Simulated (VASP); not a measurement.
Si (space group Fd-3m): the band gap from VASP (plane waves, PAW) at several levels of theory. Gaps are without spin-orbit coupling. Each level names its cell: its own relaxed one, PBE's, or the starting one. A gap is the smallest over the k-mesh and a band path; hybrids may have named points in place of the path, and GW has the mesh alone. mBJ is a potential without an energy functional, so only the levels count.

| level | band gap (eV) |
|---|---|
| LDA (own cell) | 0.44 |
| mBJ (TB09) (PBE cell) | 1.31 |

The cell of the LDA (own cell) run:

```xyz
2
Lattice="0.0000 2.7015 2.7015 2.7015 0.0000 2.7015 2.7015 2.7015 0.0000" Properties=species:S:1:pos:R:3 pbc="T T T"
Si     1.3507     1.3507     1.3507
Si     0.0000     0.0000     0.0000
```

Only levels that ran to the end are used. Left out are those held back, those with too coarse a band path, GW runs whose mesh misses a band edge, hybrids' fits of cells that aren't cubic and levels without matching references; a question may draw on a part of the rest.

The structure comes from a computed database's Si entry (Fd-3m); how it stands against other phases isn't given here.
